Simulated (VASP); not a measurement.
Here is the system:

```
CELL_PARAMETERS angstrom
      1.94034    -3.36077     0.00000
      1.94034     3.36077     0.00000
      0.00000     0.00000     4.82604
ATOMIC_POSITIONS crystal
  Mn 0.00000 0.00000 0.50000
  Mn 0.00000 0.00000 0.00000
  As 0.33333 0.66667 0.25000
  As 0.66667 0.33333 0.75000
```

The numbers are results of vdW-DF2, VASP's PBE PAW potentials (set 64) (plane waves; VASP), not measurements. Numerical set-up: 520 eV cut-off, Gaussian smearing of 0.050 eV, potentials Mn_pv As.

**Question.** Give the energies of bands 9 to 21 at the high-symmetry points, in eV from the Fermi level.

**Answer.** 
```json
[
 {"band": "9", "Γ": "-5.30", "M": "-5.56", "K": "-5.77", "A": "-2.72", "L": "-5.51", "H": "-4.97"},
 {"band": "10", "Γ": "-3.80", "M": "-3.34", "K": "-4.12", "A": "-2.72", "L": "-5.51", "H": "-4.97"},
 {"band": "11", "Γ": "-3.80", "M": "-2.74", "K": "-4.12", "A": "-2.72", "L": "-2.92", "H": "-4.08"},
 {"band": "12", "Γ": "-2.77", "M": "-2.69", "K": "-2.43", "A": "-2.72", "L": "-2.92", "H": "-4.08"},
 {"band": "13", "Γ": "-1.73", "M": "-2.63", "K": "-2.43", "A": "-2.24", "L": "-1.91", "H": "-1.94"},
 {"band": "14", "Γ": "-1.73", "M": "-2.53", "K": "-2.18", "A": "-2.24", "L": "-1.91", "H": "-1.94"},
 {"band": "15", "Γ": "-0.56", "M": "-2.45", "K": "-1.20", "A": "-0.87", "L": "-0.77", "H": "-0.96"},
 {"band": "16", "Γ": "-0.56", "M": "-1.06", "K": "-0.59", "A": "-0.87", "L": "-0.77", "H": "-0.96"},
 {"band": "17", "Γ": "0.32", "M": "-0.68", "K": "-0.59", "A": "-0.87", "L": "-0.38", "H": "-0.61"},
 {"band": "18", "Γ": "0.32", "M": "-0.06", "K": "0.01", "A": "-0.87", "L": "-0.38", "H": "-0.61"},
 {"band": "19", "Γ": "0.66", "M": "0.18", "K": "0.57", "A": "0.08", "L": "-0.32", "H": "0.33"},
 {"band": "20", "Γ": "0.66", "M": "0.54", "K": "0.57", "A": "0.08", "L": "-0.32", "H": "0.33"},
 {"band": "21", "Γ": "2.31", "M": "0.64", "K": "1.05", "A": "3.01", "L": "1.53", "H": "0.35"}
]
```

It has no gap at this level: it comes out as a metal or semimetal.

The compound is MnAs in the NiAs type structure. It was relaxed first, which changed the volume by -8 %. The run is not spin-polarised, so no magnetic state was tried.
